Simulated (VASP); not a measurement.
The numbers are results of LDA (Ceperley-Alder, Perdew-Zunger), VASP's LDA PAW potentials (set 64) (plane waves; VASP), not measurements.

VASP input:

File KPOINTS:
```
Automatic mesh
0
Gamma
9 9 5
0 0 0
```

INCAR:
```
SYSTEM=BeO
PREC=Accurate; ENCUT=520; LREAL=.FALSE.
LASPH=.TRUE.
EDIFF=1E-7; NELM=100; ALGO=Normal
ISMEAR=0; SIGMA=0.05
IBRION=2; NSW=30; ISIF=4
EDIFFG=-0.01
LWAVE=.FALSE.; LCHARG=.FALSE.
```

**POSCAR**
```
BeO
1
    1.3596166150    -2.3549254584     0.0000000000
    1.3596166150     2.3549254584     0.0000000000
    0.0000000000     0.0000000000     4.4147845867
Be O
2 2
Direct
  0.6666670000   0.3333330000   0.5000607710
  0.3333330000   0.6666670000   0.0000607710
  0.6666670000   0.3333330000   0.8779392290
  0.3333330000   0.6666670000   0.3779392290
```

POTCAR, in this order: Be O (LDA.64 set). Program: vasp_std.

Question: What does the run give for the energy per atom (σ→0), pressure, band gap (on the k-mesh)?

Answer: 
```json
{
  "energy per atom (σ→0)": "-7.850 eV/atom",
  "band gap (on the k-mesh)": "7.31 eV",
  "pressure": "-12.03 GPa"
}
```

OSZICAR:
```
...
DAV:   7    -0.314403240050E+02    0.70149E-01   -0.13144E-01   988   0.358E+00    0.180E+00
DAV:   8    -0.314002523430E+02    0.40072E-01   -0.50346E-02   940   0.248E+00    0.294E-01
DAV:   9    -0.313989468501E+02    0.13055E-02   -0.51785E-03  1088   0.706E-01    0.583E-02
DAV:  10    -0.313990031566E+02   -0.56307E-04   -0.88436E-05  1024   0.100E-01    0.942E-03
DAV:  11    -0.313990026173E+02    0.53934E-06   -0.24110E-06  1096   0.150E-02    0.413E-03
DAV:  12    -0.313990024586E+02    0.15872E-06   -0.10469E-06  1028   0.911E-03    0.431E-04
DAV:  13    -0.313990024544E+02    0.41781E-08   -0.80944E-09   660   0.998E-04
   1 F= -.31399002E+02 E0= -.31399002E+02  d E =-.313990E+02
```

The compound is BeO in the wurtzite structure. This cell is one point of a volume scan, at 1.06 of the reference volume.
